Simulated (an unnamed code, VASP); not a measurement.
# Cross-check of C ((8,8) graphene nanotube bundle) between VASP and the unnamed code, part 2 of 2

One calculation is typed for both programs; each brings its own data sets. How far apart do they land? Of the first pair: The structure shown is the start of the unnamed-code relaxation below; VASP solves that cell, so the two are compared at the walk's first step.

VASP 6.6.1 and the unnamed code.

So far. Step 3 (VASP: single point, PBEsol, start cell, pair 1): The run ends at a pressure of 0.66 GPa, with forces up to 2.1 eV/Å.

### 4. Differences

Known differences besides the potentials themselves: the cutoff is 420 eV in the unnamed code and 520 eV in VASP (PREC = Accurate, projectors in real space); the unnamed code makes its cores anew for this functional, VASP keeps those of its PBE data sets. Total energies have different zeros and are not compared.

Forces on 9 of the 191 atoms, those with the largest forces and the largest differences (eV/Å; atoms numbered as in POSCAR):

```tsv
atom	unnamed code x, y, z	VASP x, y, z
C106	-1.381, -0.889, 1.219	-1.378, -0.874, 1.229
C108	-0.401, -0.180, 1.821	-0.417, -0.179, 1.819
C110	1.258, 1.438, 0.761	1.247, 1.442, 0.745
C138	-1.357, -0.878, -1.252	-1.356, -0.863, -1.260
C139	0.759, 0.444, -0.985	0.725, 0.435, -0.934
C140	-0.817, -1.152, 0.005	-0.777, -1.109, 0.009
C141	1.261, 1.436, -0.788	1.248, 1.442, -0.770
C170	0.751, 0.456, 1.003	0.723, 0.454, 0.952
C171	-0.426, -0.202, -1.817	-0.445, -0.202, -1.822
```

The forces differ by 8.8 meV/Å r.m.s., which is 3.4 % of the r.m.s. force of 0.260 eV/Å (both taken over all components). Where the cell holds vacuum, a pressure given here is an average over it and none of the material.

### 5. The unnamed code: relaxation, PBEsol

This run makes the geometry at which the two programs are then compared.

The structure compared here is the end of the unnamed-code relaxation.

This is the run of step 2 again, met here at its other cell.

### 6. VASP: single point, PBEsol, relaxed atoms in a fixed cell, pair 2

The same cell, functional, mesh and smearing now go to VASP, with its own data sets.

Input file INCAR:

```
SYSTEM = C
PREC = Accurate
ENCUT = 520
EDIFF = 1E-06
NELM = 120
ISMEAR = 0
SIGMA = 0.05
LREAL = Auto
ALGO = Normal
GGA = PS
NBANDS = 515
LORBIT = 11
LWAVE = .FALSE.
LCHARG = .FALSE.
ISIF = 2
LASPH = .TRUE.
GGA_COMPAT = .FALSE.
EFERMI = MIDGAP
```

Input file POSCAR:

```
C
1.0
   14.1501500000      0.0000000000      0.0000000000
   -7.0750800000     12.2543900000      0.0000000000
    0.0000000000      0.0000000000     14.7600000000
C
191
Direct
    0.4126300000      0.0624500000      0.0859100000
    0.4305100000      0.1194000000      0.0027900000
[... 8 atom lines left out ...]
    0.0018400000      0.4008200000      0.0033900000
    0.9414800000      0.3611500000      0.0846200000
[... 2 atom lines left out ...]
    0.7029000000      0.1157300000      0.9945600000
[... 58 atom lines left out ...]
    0.0987200000      0.4182200000      0.5053800000
[... 1 atom line left out ...]
    0.9305900000      0.3548200000      0.4180000000
[... 1 atom line left out ...]
    0.7644700000      0.2228900000      0.4957900000
[... 12 atom lines left out ...]
    0.0050900000      0.6198900000      0.5002300000
[... 12 atom lines left out ...]
    0.2465100000      0.4205600000      0.5894600000
    0.1439200000      0.4166100000      0.5909500000
    0.0836300000      0.3957100000      0.6761000000
    0.9865500000      0.3826700000      0.5032800000
    0.9265100000      0.3469900000      0.5850300000
    0.8160300000      0.2694200000      0.5778200000
    0.7792300000      0.2189600000      0.6626200000
[... 1 atom line left out ...]
    0.6462300000      0.0558200000      0.5804900000
[... 8 atom lines left out ...]
    0.8344600000      0.5603800000      0.5827500000
[... 1 atom line left out ...]
    0.0050300000      0.6201200000      0.6670000000
    0.0631500000      0.6527500000      0.5838600000
[... 10 atom lines left out ...]
    0.2934600000      0.4109900000      0.6710900000
    0.2517700000      0.4246300000      0.7540800000
    0.1517300000      0.4233800000      0.7546700000
    0.1111300000      0.4374200000      0.8382600000
    0.9660400000      0.3489000000      0.6761600000
    0.8597900000      0.2691700000      0.7323900000
    0.8106900000      0.2242100000      0.8229600000
    0.6901100000      0.1122000000      0.6640400000
    0.6646600000      0.0560000000      0.7468500000
[... 8 atom lines left out ...]
    0.8343500000      0.5606200000      0.7493600000
    0.8900700000      0.5732700000      0.6663900000
    0.0048800000      0.6210600000      0.8335200000
    0.0629400000      0.6534800000      0.7504000000
    0.1746700000      0.7349000000      0.7509800000
[... 9 atom lines left out ...]
    0.3024300000      0.4228200000      0.8370400000
    0.2640500000      0.4408600000      0.9206800000
    0.1688000000      0.4493700000      0.9211600000
    0.1160300000      0.4438500000      0.0044300000
    0.0059600000      0.4189900000      0.8410100000
    0.9458100000      0.3723900000      0.9180800000
    0.8436600000      0.2753900000      0.9110400000
    0.7891300000      0.2250500000      0.9939900000
    0.7151200000      0.1166400000      0.8264900000
    0.6714500000      0.0600700000      0.9107100000
[... 8 atom lines left out ...]
    0.8342900000      0.5607600000      0.9160600000
    0.8901300000      0.5743600000      0.8330000000
[... 1 atom line left out ...]
    0.0628400000      0.6543000000      0.9170600000
[... 3 atom lines left out ...]
    0.3574900000      0.9469400000      0.9187000000
```

Input file KPOINTS:

```
Automatic mesh
0
Gamma
1 1 1
0 0 0
```

The projector-augmented-wave data sets are C (PBE family, release 64).

Run with:

```
$ export OMP_NUM_THREADS=3
$ mpirun -np 1 vasp_gam
```

Numbers of over 12 decimals in the logs are rounded to 6 here.

What it wrote:

```text
[banner, memory and clock lines left out]
running    1 mpi-ranks, on    1 nodes
[...]
Offloading initialized ...    1 GPUs detected
[...]
[... a notice as in an earlier step ...]

 LDA part: xc-table for (Slater+PW92), standard interpolation
 POSCAR, INCAR and KPOINTS ok, starting setup
[...]
entering main loop
       N       E                     dE             d eps       ncg     rms          rms(c)
DAV:   1     0.719831553492E+04    0.71983E+04   -0.40504E+05  1046   0.140E+03
DAV:   2    -0.988200937122E+03   -0.81865E+04   -0.77657E+04  1548   0.339E+02
DAV:   3    -0.190799052002E+04   -0.91979E+03   -0.90778E+03  1228   0.119E+02
DAV:   4    -0.193979094371E+04   -0.31800E+02   -0.31678E+02  1284   0.246E+01
[...]
DAV:  23    -0.182163242900E+04   -0.31520E-05   -0.76971E-07   732   0.115E-03    0.146E-03
DAV:  24    -0.182163243072E+04   -0.17263E-05   -0.26117E-07   732   0.731E-04    0.403E-04
DAV:  25    -0.182163243103E+04   -0.31208E-06   -0.60012E-08   748   0.370E-04
   1 F= -.18216324E+04 E0= -.18216294E+04  d E =-.606785E-02
```

Parts of OUTCAR (step 6):

```text
  FREE ENERGIE OF THE ION-ELECTRON SYSTEM (eV)
  ---------------------------------------------------
  free  energy   TOTEN  =     -1821.6324310345 eV

  energy  without entropy=    -1821.6263631862  energy(sigma->0) =    -1821.62939711
```

The run ends at a pressure of 0.70 GPa, with forces up to 0.067 eV/Å.

### 7. Side by side

Both answers:

```tsv
quantity	unnamed code	VASP	difference
gap on the k mesh (eV)	0.150	0.150	0.000
```

The largest component of a force difference here is 44 meV/Å. A gap on the mesh is an upper bound, since the band edges may lie between its points. Where the cell holds vacuum, a pressure given here is an average over it and none of the material.

### 8. Summary of results

| Quantity | Value |
| --- | --- |
| r.m.s. force difference (single point, PBEsol, start cell, pair 1) | 3.4 % of the r.m.s. force |
| difference in gap on the k mesh (single point, PBEsol, relaxed atoms in a fixed cell, pair 2) | -1.0e-4 eV |
| r.m.s. force difference (single point, PBEsol, relaxed atoms in a fixed cell, pair 2) | 9.4 meV/Å |

What this shows: The r.m.s. force difference is 3.4 % of the r.m.s. force (single point, PBEsol, start cell, pair 1), beyond the 3 % picked in this series as the mark of a large difference. Such differences can come from data sets, numerical settings and the points named under the comparisons, not from the functional's error against experiment.

[Lines on the potential files, build, host, timing and source positions are cut from VASP's logs without a mark.]

[Logs are printed without paths, hosts, clocks, repeated set-up lines and the standing remarks that a program may print on its own settings, such as how far it seeks lower states.]

[Hosts, paths, dates, database ids (printed as entryN), source tags and the programs' standing remarks are cut or masked in the printed files.]

[VASP runs that did not converge can be left out without a line of their own.]
